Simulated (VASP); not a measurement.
Computed with PBEsol GGA, VASP's PBE PAW potentials (set 64) (plane waves; VASP).

VASP ran on this input.

### POSCAR
```
AlN
1.0
  1.5248725182  -2.6411566708   0.0000000000
  1.5248725182   2.6411566708   0.0000000000
  0.0000000000   0.0000000000   4.8819894873
Al N
2 2
Cart
  1.5248725182  -0.8803873177   2.4411130216
  1.5248725182   0.8803873177   0.0001182779
  1.5248725182  -0.8803873177   4.3057964499
  1.5248725182   0.8803873177   1.8648017062
```

INCAR:
```
ISMEAR  =  0   # Gaussian
PREC  =  Accurate
NELM  =  100
EDIFF  =  1E-6
GGA  =  PS
LREAL  =  F   # projection in real space or not
SIGMA  =  0.05
EDIFFG  =  -0.005
LCHARG  =  F
ENCUT  =  620   # plane-wave cut-off (eV)
LASPH  =  T   # aspherical one-centre terms
ALGO  =  Normal   # blocked Davidson
IBRION  =  2   # conjugate gradients
SYSTEM  =  AlN
LWAVE  =  F
ISIF  =  4   # ions and shape, fixed volume
NSW  =  40   # most ionic steps
```

KPOINTS:
```
Automatic mesh
0
Gamma
9 9 5
0 0 0
```

POTCAR, in this order: Al N (PBE.64 set). Program: vasp_std.

The run wrote:

File OSZICAR:
```
       N       E                     dE             d eps       ncg     rms          rms(c)
DAV:   1     0.616861036300E+02    0.61686E+02   -0.87013E+03   864   0.139E+03
DAV:   2    -0.313605278736E+02   -0.93047E+02   -0.86020E+02  1224   0.261E+02
DAV:   3    -0.358791845863E+02   -0.45187E+01   -0.44992E+01  1140   0.618E+01
DAV:   4    -0.359167541338E+02   -0.37570E-01   -0.37555E-01  1016   0.655E+00
DAV:   5    -0.359172401546E+02   -0.48602E-03   -0.48601E-03  1100   0.744E-01    0.122E+01
DAV:   6    -0.312842084432E+02    0.46330E+01   -0.15356E+01  1052   0.323E+01    0.438E+00
DAV:   7    -0.312458142632E+02    0.38394E-01   -0.66418E-01   980   0.699E+00    0.292E+00
DAV:   8    -0.312138482480E+02    0.31966E-01   -0.76124E-02  1000   0.303E+00    0.431E-01
DAV:   9    -0.312095431794E+02    0.43051E-02   -0.16557E-02  1100   0.100E+00    0.234E-01
DAV:  10    -0.312098280119E+02   -0.28483E-03   -0.12600E-03  1032   0.306E-01    0.151E-01
DAV:  11    -0.312097466525E+02    0.81359E-04   -0.21668E-04  1020   0.126E-01    0.271E-02
DAV:  12    -0.312097466965E+02   -0.43928E-07   -0.37520E-06  1020   0.222E-02
   1 F= -.31209747E+02 E0= -.31209747E+02  d E =-.312097E+02
       N       E                     dE             d eps       ncg     rms          rms(c)
DAV:   1    -0.312105524715E+02   -0.80582E-03   -0.32598E-02   864   0.174E+00    0.101E-01
DAV:   2    -0.312103226653E+02    0.22981E-03   -0.30451E-04  1092   0.172E-01    0.571E-02
DAV:   3    -0.312102057589E+02    0.11691E-03   -0.18221E-04  1076   0.121E-01    0.368E-03
DAV:   4    -0.312102068212E+02   -0.10623E-05   -0.12633E-05   972   0.352E-02    0.303E-03
DAV:   5    -0.312102067845E+02    0.36731E-07   -0.17368E-07   476   0.446E-03
   2 F= -.31210207E+02 E0= -.31210207E+02  d E =-.460088E-03
       N       E                     dE             d eps       ncg     rms          rms(c)
DAV:   1    -0.312103850914E+02   -0.17827E-03   -0.10350E-02   864   0.982E-01    0.572E-02
DAV:   2    -0.312103119414E+02    0.73150E-04   -0.97083E-05  1092   0.974E-02    0.321E-02
DAV:   3    -0.312102746470E+02    0.37294E-04   -0.58026E-05  1076   0.682E-02    0.208E-03
DAV:   4    -0.312102749728E+02   -0.32584E-06   -0.40117E-06   920   0.199E-02
   3 F= -.31210275E+02 E0= -.31210275E+02  d E =-.528276E-03
       N       E                     dE             d eps       ncg     rms          rms(c)
DAV:   1    -0.312103601724E+02   -0.85525E-04   -0.62501E-02   864   0.233E+00    0.366E-02
DAV:   2    -0.312104145144E+02   -0.54342E-04   -0.85765E-04  1016   0.263E-01    0.244E-02
DAV:   3    -0.312103949096E+02    0.19605E-04   -0.19549E-05  1032   0.504E-02    0.114E-02
DAV:   4    -0.312103917835E+02    0.31261E-05   -0.19545E-05  1028   0.399E-02    0.384E-03
DAV:   5    -0.312103918076E+02   -0.24056E-07   -0.19782E-06   636   0.147E-02
   4 F= -.31210392E+02 E0= -.31210392E+02  d E =-.116835E-03
       N       E                     dE             d eps       ncg     rms          rms(c)
DAV:   1    -0.312104217624E+02   -0.29979E-04   -0.64851E-03   864   0.749E-01    0.114E-02
DAV:   2    -0.312104275247E+02   -0.57624E-05   -0.88789E-05  1008   0.844E-02    0.801E-03
DAV:   3    -0.312104255381E+02    0.19867E-05   -0.18086E-06   740   0.161E-02    0.382E-03
DAV:   4    -0.312104252656E+02    0.27245E-06   -0.24132E-06   652   0.141E-02
   5 F= -.31210425E+02 E0= -.31210425E+02  d E =-.150293E-03
```

### OUTCAR
```
------------------------ aborting loop because EDIFF is reached ----------------------------------------
  FORCE on cell =-STRESS in cart. coord.  units (eV):
  Direction    XX          YY          ZZ          XY          YZ          ZX
  --------------------------------------------------------------------------------------
  Total        3.4226103      3.4226103      3.4211291      0.0000000     -0.0000000      0.0000000
  in kB      139.4483868    139.4483860    139.3880392      0.0000000     -0.0000000      0.0000000
  external PRESSURE =     139.4282707 kB  Pullay stress =       0.0000000 kB
  volume of cell :       39.32
      direct lattice vectors                 reciprocal lattice vectors
     1.527639638 -2.645949461 -0.000000000     0.327302322 -0.188968084 -0.000000000
     1.527639638  2.645949461  0.000000000     0.327302322  0.188968084  0.000000000
     0.000000000 -0.000000000  4.864319335     0.000000000 -0.000000000  0.205578608
  FREE ENERGIE OF THE ION-ELECTRON SYSTEM (eV)
  ---------------------------------------------------
  free  energy   TOTEN  =       -31.2104252656 eV

  energy  without entropy=      -31.2104252656  energy(sigma->0) =      -31.21042527

 reached required accuracy - stopping structural energy minimisation
```
(Selected blocks of OUTCAR.)

### CONTCAR
```
AlN
   1.00000000000000
     1.5276396378944024   -2.6459494613987697   -0.0000000000000000
     1.5276396378944024    2.6459494613987697    0.0000000000000000
     0.0000000000000000   -0.0000000000000000    4.8643193350339349
  Al              N
     2     2
Direct
     0.6666669999999968    0.3333330000000032    0.4992294511789844
     0.3333330000000032    0.6666669999999968    0.9992294511789843
     0.6666669999999968    0.3333330000000032    0.8827705488210136
     0.3333330000000032    0.6666669999999968    0.3827705488210135
```

The compound is AlN in the wurtzite structure. This cell is one point of a volume scan, at 0.94 of the reference volume. Symmetry was kept, so distortions that lower it aren't found.
